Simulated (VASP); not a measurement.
Calculation: PBEsol GGA, VASP's PBE PAW potentials (set 64) (plane waves; VASP). For the alloy's cell: Numerical set-up: 400 eV cut-off, 8×8×2 Γ-centred mesh, tetrahedra with Blöchl corrections, potentials Ga_d P As.

```json
[
 {"end member": "GaAs (zinc blende)", "E (eV/atom)": "-4.5444", "V (Å³/atom)": "22.63", "gap (eV)": "0.44"},
 {"end member": "GaP (zinc blende)", "E (eV/atom)": "-4.9607", "V (Å³/atom)": "20.04", "gap (eV)": "1.45"}
]
```

An ordered cell with a fraction 0.75 of the second end member relaxes to

```yaml
crystal:
  lattice:
    - [0.00000, 2.74512, 2.74512]
    - [2.74512, 0.00000, 2.74512]
    - [10.97397, 10.97397, 0.00651]
  atoms:
    - { symbol: Ga, position: [0.99226, 0.99226, 0.00581] }
    - { symbol: Ga, position: [0.99738, 0.99738, 0.25196] }
    - { symbol: Ga, position: [0.00245, 0.00245, 0.49816] }
    - { symbol: Ga, position: [0.00798, 0.00798, 0.74402] }
    - { symbol: P, position: [0.24521, 0.24521, 0.06610] }
    - { symbol: P, position: [0.25019, 0.25019, 0.31236] }
    - { symbol: P, position: [0.25517, 0.25517, 0.55863] }
    - { symbol: As, position: [0.24937, 0.24937, 0.81297] }
```

### Question
Estimate the mixing energy, the deviation from a linear volume and the gap.

### Answer
Its energy is -4.8482 eV/atom, so the mixing energy is 8 meV/atom. The volume of 20.67 Å³/atom lies -0.1 % from the linear mean. The gap is 1.21 eV against a linear mean of 1.20 eV. This near agreement is no sign of small bowing, since the mean mixes unlike gaps: GaAs and this ordered cell are direct at Γ, while GaP is indirect, with its conduction-band minimum near X.
